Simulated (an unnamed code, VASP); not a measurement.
# In2O: VASP beside the unnamed code, part 2 of 2

Aim: how closely do two programs agree when they are given the same cell, functional and k mesh? The cell is generated by rule, not measured, and may not be a known phase. The cell is taken from a series of runs on this material, whose earlier steps may have relaxed, scaled, displaced or heated it; both programs get it as it stands.

VASP 6.6.1 and the unnamed code.

So far. Step 2 (VASP: single point, PBEsol, pair 1): The run ends at a pressure of 0.76 GPa, with forces up to 0.37 eV/Å. Step 3 (unnamed code: single point, PBEsol, pair 1): The run ends at a pressure of 0.63 GPa, with forces up to 0.37 eV/Å.

## (5) VASP: single point, PBEsol, pair 2

Level of this step: PBEsol; plane waves and PAW (O, In_d); invented cell (VASP).

A single point takes one fixed geometry, so differences don't come from the geometry; what else differs is listed under the comparison.

INCAR reads:

```
SYSTEM = In2O
PREC = Accurate
ENCUT = 600
EDIFF = 1E-06
NELM = 120
ISMEAR = 1
SIGMA = 0.2
LREAL = .FALSE.
ALGO = Normal
GGA = PS
NBANDS = 79
LORBIT = 11
LWAVE = .FALSE.
LCHARG = .FALSE.
ISIF = 2
LASPH = .TRUE.
GGA_COMPAT = .FALSE.
KPAR = 2
```

POSCAR reads:

```
In2O
1.0
   -5.0239327562      0.0000000000      0.0000000000
    0.0000000000     -5.0239327562     -5.0239327562
    0.0000000000     -5.0239327562      5.0239327562
O In
4 8
Direct
    0.0000000000      0.9781048025      0.9781048025
    0.0000000000      0.5218951975      0.5218951975
    0.5000000000      0.9781048025      0.5218951975
    0.5000000000      0.5218951975      0.9781048025
    0.7500000000      0.2500000000      0.4947983132
    0.7500000000      0.7500000000      0.0052016868
    0.2500000000      0.0052016868      0.2500000000
    0.2500000000      0.4947983132      0.7500000000
    0.2500000000      0.0052016868      0.7500000000
    0.2500000000      0.4947983132      0.2500000000
    0.7500000000      0.7500000000      0.4947983132
    0.7500000000      0.2500000000      0.0052016868
```

KPOINTS reads:

```
Automatic mesh
0
Gamma
8 6 6
0 0 0
```

The projector-augmented-wave data sets are O and In_d (PBE family, release 64).

Command:

```console
$ mpirun -np 2 vasp_std
```

Numbers of over 12 decimals in the logs are rounded to 6 here.

The program printed:

```text
[banner, memory and clock lines left out]
running    2 mpi-ranks, on    1 nodes
[...]
[... a notice as in an earlier step ...]

 LDA part: xc-table for (Slater+PW92), standard interpolation
 POSCAR, INCAR and KPOINTS ok, starting setup
[...]
entering main loop
       N       E                     dE             d eps       ncg     rms          rms(c)
DAV:   1     0.174547479200E+04    0.17455E+04   -0.62285E+04  8000   0.241E+03
DAV:   2     0.322007287639E+03   -0.14235E+04   -0.13736E+04  7900   0.659E+02
DAV:   3    -0.934351657790E+01   -0.33135E+03   -0.31215E+03  8384   0.275E+02
DAV:   4    -0.563244968328E+02   -0.46981E+02   -0.45299E+02 10064   0.943E+01
[...]
DAV:  14    -0.485157991997E+02    0.29143E-04   -0.96838E-05 10200   0.546E-02    0.286E-02
DAV:  15    -0.485157999252E+02   -0.72546E-06   -0.13259E-05  7387   0.163E-02    0.205E-02
DAV:  16    -0.485157990137E+02    0.91142E-06   -0.10594E-06  5094   0.779E-03
   1 F= -.48515799E+02 E0= -.48514845E+02  d E =-.286295E-02
```

OUTCAR, selected parts (step 5):

```text
  Total        2.2298593      2.7765187      2.7765187      0.0000000      0.0000000      0.0000000
  in kB       14.0872621     17.5408140     17.5408140      0.0000000      0.0000000      0.0000000
  external PRESSURE =      16.3896300 kB  Pullay stress =       0.0000000 kB

 POSITION                                       TOTAL-FORCE (eV/Angst)
 -----------------------------------------------------------------------------------
      0.00000     -9.82787      0.00000        -0.000000     -0.143637      0.000000
      0.00000     -5.24393      0.00000         0.000000      0.143637      0.000000
     -2.51197     -7.53590     -2.29197        -0.000000     -0.000000     -0.143637
     -2.51197     -7.53590      2.29197         0.000000     -0.000000      0.143637
     -3.76795     -3.74182      1.22985         0.000000      0.076996     -0.076996
     -3.76795     -3.79408     -3.74182         0.000000     -0.494270      0.494270
     -1.25598     -1.28212      1.22985         0.000000     -0.076996     -0.076996
     -1.25598     -6.25378      1.28212         0.000000      0.494270      0.494270
     -1.25598     -3.79408      3.74182         0.000000     -0.494270     -0.494270
     -1.25598     -3.74182     -1.22985         0.000000      0.076996      0.076996
     -3.76795     -6.25378     -1.28212         0.000000      0.494270     -0.494270
     -3.76795     -1.28212     -1.22985         0.000000     -0.076996      0.076996
 -----------------------------------------------------------------------------------
    total drift:                               -0.000000     -0.000000     -0.000000

  FREE ENERGIE OF THE ION-ELECTRON SYSTEM (eV)
  ---------------------------------------------------
  free  energy   TOTEN  =       -48.5157990137 eV

  energy  without entropy=      -48.5129360628  energy(sigma->0) =      -48.51484470

[... 2 parts as in an earlier step ...]

[... 1 further part left out ...]
[key lines of the parts left out:]
E-fermi :   6.3629
```

The run ends at a pressure of 1.64 GPa, with forces up to 0.70 eV/Å.

## (6) the unnamed code: single point, PBEsol, pair 2

The same cell, functional, mesh and smearing now go to the unnamed code, which takes its cutoff from its data sets.

The cell is taken from a series of runs on this material, whose earlier steps may have relaxed, scaled, displaced or heated it; both programs get it as it stands.

input.yaml reads:

```yaml
crystal:
  lattice:
    - [-5.0239327562, 0.0, 0.0]
    - [0.0, -5.0239327562, -5.0239327562]
    - [0.0, -5.0239327562, 5.0239327562]
  atoms:
    - { symbol: O, position: [0.0, 0.9781048025, -0.0218951975] }
    - { symbol: O, position: [0.0, 0.5218951975, 0.5218951975] }
    - { symbol: O, position: [0.5, -0.0218951975, 0.5218951975] }
    - { symbol: O, position: [0.5, 0.5218951975, -0.0218951975] }
    - { symbol: In, position: [0.75, 0.25, 0.4947983132] }
    - { symbol: In, position: [0.75, 0.75, 0.0052016868] }
    - { symbol: In, position: [0.25, 0.0052016868, 0.25] }
    - { symbol: In, position: [0.25, 0.4947983132, 0.75] }
    - { symbol: In, position: [0.25, 0.0052016868, 0.75] }
    - { symbol: In, position: [0.25, 0.4947983132, 0.25] }
    - { symbol: In, position: [0.75, 0.75, 0.4947983132] }
    - { symbol: In, position: [0.75, 0.25, 0.0052016868] }
kpoints:
  mp_grid: { grid: [8, 6, 6] }
hamiltonian:
  xc: pbesol
scf:
  occupations: { method: methfessel_paxton, width: 0.2 }
output:
  forces: true
  stress: true
  eigenvalues: true
```

Command:

```console
$ dft run input.yaml --threads 8 --pin off --max-ram 14336MiB --backend cpu --events-out ev --progress --plain --runs-dir out
```

The program printed:

```text
[...]
Crystal: 12 atoms, lattice volume = 253.607 Å³
Basis set: ecut = 420 eV, 4981 PW (Γ), exchange–correlation on 72×96×96 points (8 copies of the dense FFT grid, shifted against one another)
Bands: 77, of which v1, the nominal top of the filled ones, is band 64 counted from 1 (63 counted from 0)
Symmetry: 8 space group operations
[...]
k-points: 50 of 288 (time reversal used)
[...]
k-point 0: bands = [... 60 lower, 7.0867, 8.2462, 8.6974, 9.3778, 9.8781, 10.0826, 10.0826, 10.8663, ... 9 higher]
  k-point 1: bands = [... 60 lower, 7.2125, 8.2313, 8.6690, 9.3993, 9.7907, 9.8609, 10.2076, 10.8151, ... 9 higher]
  k-point 2: bands = [... 60 lower, 7.4672, 8.2986, 8.6250, 9.2641, 9.4185, 9.8909, 10.0478, 10.4054, ... 9 higher]
  k-point 49: bands = [... 60 lower, 7.8926, 8.3580, 8.5514, 8.5514, 9.8689, 9.8689, 10.1101, 10.2872, ... 9 higher]
[key lines of the parts left out:]
SCF converged after 8 iterations
Free energy (F): -46440.237421 eV
Fermi energy:    8.988943 eV
P = ⅓ Tr σ = 1.5286 GPa (15.286 kbar)
```

Run time: 6.6 s. Hardware: 8 threads of Intel Xeon Platinum 8488C (Sapphire Rapids), shared host; peak memory 1.5 GiB.

The run ends at a pressure of 1.53 GPa, with forces up to 0.69 eV/Å.

## (7) Side by side

Compared:

```csv
quantity,unnamed code,VASP,difference
pressure (GPa),1.53,1.64,-0.11
```

Forces on 8 of the 12 atoms, those with the largest forces and the largest differences (eV/Å; atoms numbered as in POSCAR):

```
atom        unnamed x, y, z           VASP x, y, z
  O1   0.000, -0.119, 0.000   0.000, -0.144, 0.000
  O2    0.000, 0.119, 0.000    0.000, 0.144, 0.000
  O3   0.000, 0.000, -0.119   0.000, 0.000, -0.144
  O4    0.000, 0.000, 0.119    0.000, 0.000, 0.144
 In6   0.000, -0.488, 0.488   0.000, -0.494, 0.494
 In8    0.000, 0.488, 0.488    0.000, 0.494, 0.494
 In9  0.000, -0.488, -0.488  0.000, -0.494, -0.494
In11   0.000, 0.488, -0.488   0.000, 0.494, -0.494
```

The forces differ by 8.9 meV/Å r.m.s., which is 3.7 % of the r.m.s. force of 0.241 eV/Å (both taken over all components).

## (8) the unnamed code: single point, PBEsol, pair 3

With cell and atoms fixed, the geometry can't cause a difference; cores, projectors, grids and the points listed under the comparison can.

The cell is taken from a series of runs on this material, whose earlier steps may have relaxed, scaled, displaced or heated it; both programs get it as it stands.

input.yaml reads:

```yaml
crystal:
  lattice:
    - [-5.0239327562, 0.0, 0.0]
    - [0.0, -5.0239327562, -5.0239327562]
    - [0.0, -5.0239327562, 5.0239327562]
  atoms:
    - { symbol: O, position: [0.0, 0.96815244, -0.03184756] }
    - { symbol: O, position: [0.0, 0.53184756, 0.53184756] }
    - { symbol: O, position: [0.5, -0.03184756, 0.53184756] }
    - { symbol: O, position: [0.5, 0.53184756, -0.03184756] }
    - { symbol: In, position: [0.75, 0.25, 0.4924339101] }
    - { symbol: In, position: [0.75, 0.75, 0.0075660899] }
    - { symbol: In, position: [0.25, 0.0075660899, 0.25] }
    - { symbol: In, position: [0.25, 0.4924339101, 0.75] }
    - { symbol: In, position: [0.25, 0.0075660899, 0.75] }
    - { symbol: In, position: [0.25, 0.4924339101, 0.25] }
    - { symbol: In, position: [0.75, 0.75, 0.4924339101] }
    - { symbol: In, position: [0.75, 0.25, 0.0075660899] }
kpoints:
  mp_grid: { grid: [8, 6, 6] }
hamiltonian:
  xc: pbesol
scf:
  occupations: { method: methfessel_paxton, width: 0.2 }
output:
  forces: true
  stress: true
  eigenvalues: true
```

The program printed:

```text
[...]
Crystal: 12 atoms, lattice volume = 253.607 Å³
Basis set: ecut = 420 eV, 4981 PW (Γ), exchange–correlation on 72×96×96 points (8 copies of the dense FFT grid, shifted against one another)
Bands: 77, of which v1, the nominal top of the filled ones, is band 64 counted from 1 (63 counted from 0)
Symmetry: 8 space group operations
[...]
k-points: 50 of 288 (time reversal used)
[...]
k-point 0: bands = [... 60 lower, 7.1344, 8.0563, 8.9395, 9.1684, 9.9167, 9.9939, 9.9939, 11.3028, ... 9 higher]
  k-point 1: bands = [... 60 lower, 7.2576, 8.0352, 8.8790, 9.1873, 9.7123, 9.8195, 10.2195, 10.9883, ... 9 higher]
  k-point 2: bands = [... 60 lower, 7.5046, 8.1082, 8.7753, 9.2076, 9.2199, 9.7976, 10.0894, 10.5046, ... 9 higher]
  k-point 49: bands = [... 60 lower, 7.5758, 8.1759, 8.6676, 8.6676, 9.9003, 9.9003, 10.3323, 10.6808, ... 9 higher]
[key lines of the parts left out:]
SCF converged after 8 iterations
Free energy (F): -46440.201544 eV
Fermi energy:    9.041399 eV
P = ⅓ Tr σ = 3.0215 GPa (30.215 kbar)
```

Wall time 6.6 s (8 threads of Intel Xeon Platinum 8488C (Sapphire Rapids), shared host); peak memory 1.5 GiB.

The run ends at a pressure of 3.02 GPa, with forces up to 1.2 eV/Å.

## (9) VASP: single point, PBEsol, pair 3

The same cell, functional, mesh and smearing now go to VASP, with its own data sets.

INCAR is that of step 5.

POSCAR reads:

```
In2O
1.0
   -5.0239327562      0.0000000000      0.0000000000
    0.0000000000     -5.0239327562     -5.0239327562
    0.0000000000     -5.0239327562      5.0239327562
O In
4 8
Direct
    0.0000000000      0.9681524400      0.9681524400
    0.0000000000      0.5318475600      0.5318475600
    0.5000000000      0.9681524400      0.5318475600
    0.5000000000      0.5318475600      0.9681524400
    0.7500000000      0.2500000000      0.4924339101
    0.7500000000      0.7500000000      0.0075660899
    0.2500000000      0.0075660899      0.2500000000
    0.2500000000      0.4924339101      0.7500000000
    0.2500000000      0.0075660899      0.7500000000
    0.2500000000      0.4924339101      0.2500000000
    0.7500000000      0.7500000000      0.4924339101
    0.7500000000      0.2500000000      0.0075660899
```

KPOINTS is that of step 5.

Command:

```console
$ mpirun -np 2 vasp_std
```

The program printed:

```text
[... set-up lines as in an earlier step ...]
 entering main loop
       N       E                     dE             d eps       ncg     rms          rms(c)
DAV:   1     0.174537331034E+04    0.17454E+04   -0.62330E+04  8043   0.241E+03
DAV:   2     0.322428221967E+03   -0.14229E+04   -0.13722E+04  7900   0.659E+02
DAV:   3    -0.101322665198E+02   -0.33256E+03   -0.31416E+03  8354   0.276E+02
DAV:   4    -0.562019525907E+02   -0.46070E+02   -0.44388E+02 10056   0.943E+01
[...]
DAV:  13    -0.484690797730E+02   -0.51763E-05   -0.16369E-04 11448   0.686E-02    0.617E-02
DAV:  14    -0.484690641706E+02    0.15602E-04   -0.44786E-05  9976   0.382E-02    0.144E-02
DAV:  15    -0.484690640057E+02    0.16485E-06   -0.79095E-06  7472   0.110E-02
   1 F= -.48469064E+02 E0= -.48469043E+02  d E =-.624990E-04
```

From OUTCAR (step 9):

```text
  Total        5.1982593      4.8369965      4.8369965      0.0000000      0.0000000      0.0000000
  in kB       32.8402966     30.5579986     30.5579986      0.0000000      0.0000000      0.0000000
  external PRESSURE =      31.3187646 kB  Pullay stress =       0.0000000 kB

 POSITION                                       TOTAL-FORCE (eV/Angst)
 -----------------------------------------------------------------------------------
      0.00000     -9.72787      0.00000        -0.000000     -0.424951      0.000000
      0.00000     -5.34393      0.00000        -0.000000      0.424951      0.000000
     -2.51197     -7.53590     -2.19197         0.000000      0.000000     -0.424951
     -2.51197     -7.53590      2.19197         0.000000      0.000000      0.424951
     -3.76795     -3.72994      1.21797        -0.000000      0.020824     -0.020824
     -3.76795     -3.80596     -3.72994        -0.000000     -0.836560      0.836560
     -1.25598     -1.29399      1.21797        -0.000000     -0.020824     -0.020824
     -1.25598     -6.24190      1.29399        -0.000000      0.836560      0.836560
     -1.25598     -3.80596      3.72994        -0.000000     -0.836560     -0.836560
     -1.25598     -3.72994     -1.21797        -0.000000      0.020824      0.020824
     -3.76795     -6.24190     -1.29399        -0.000000      0.836560     -0.836560
     -3.76795     -1.29399     -1.21797        -0.000000     -0.020824      0.020824
 -----------------------------------------------------------------------------------
    total drift:                                0.000000     -0.000000     -0.000000

  FREE ENERGIE OF THE ION-ELECTRON SYSTEM (eV)
  ---------------------------------------------------
  free  energy   TOTEN  =       -48.4690640057 eV

  energy  without entropy=      -48.4690015067  energy(sigma->0) =      -48.46904317

[... 2 parts as in an earlier step ...]

[... 1 further part left out ...]
[key lines of the parts left out:]
E-fermi :   6.4157
```

The run ends at a pressure of 3.13 GPa, with forces up to 1.2 eV/Å.

## (10) Differences

The two programs side by side:

| quantity | unnamed code | VASP | difference |
| --- | --- | --- | --- |
| pressure (GPa) | 3.02 | 3.13 | -0.11 |

Forces on 7 of the 12 atoms, those with the largest forces and the largest differences (eV/Å; atoms numbered as in POSCAR):

```
atom        unnamed x, y, z           VASP x, y, z
  O1   0.000, -0.391, 0.000   0.000, -0.425, 0.000
  O3   0.000, 0.000, -0.391   0.000, 0.000, -0.425
  O4    0.000, 0.000, 0.391    0.000, 0.000, 0.425
 In6   0.000, -0.827, 0.827   0.000, -0.837, 0.837
 In8    0.000, 0.827, 0.827    0.000, 0.837, 0.837
 In9  0.000, -0.827, -0.827  0.000, -0.837, -0.837
In11   0.000, 0.827, -0.827   0.000, 0.837, -0.837
```

The forces differ by 12 meV/Å r.m.s., which is 2.9 % of the r.m.s. force of 0.419 eV/Å (both taken over all components).

## (11) Outcome

```json
{"r.m.s. force difference (single point, PBEsol, pair 1)": "5.4 meV/Å", "r.m.s. force difference (single point, PBEsol, pair 2)": "3.7 % of the r.m.s. force", "r.m.s. force difference (single point, PBEsol, pair 3)": "2.9 % of the r.m.s. force"}
```

In words: The r.m.s. force difference is 3.7 % of the r.m.s. force (single point, PBEsol, pair 2), beyond the 3 % picked in this series as the mark of a large difference. 2 further pairs of this series are not shown here. How closely two codes agree says nothing of how well the functional describes the real material.

[Lines on the potential files, build, host, timing and source positions are cut from VASP's logs without a mark.]

[Logs are printed without paths, hosts, clocks, repeated set-up lines and the standing remarks that a program may print on its own settings, such as how far it seeks lower states.]

[Hosts, paths, dates, database ids (printed as entryN), source tags and the programs' standing remarks are cut or masked in the printed files.]

[VASP runs that did not converge can be left out without a line of their own.]
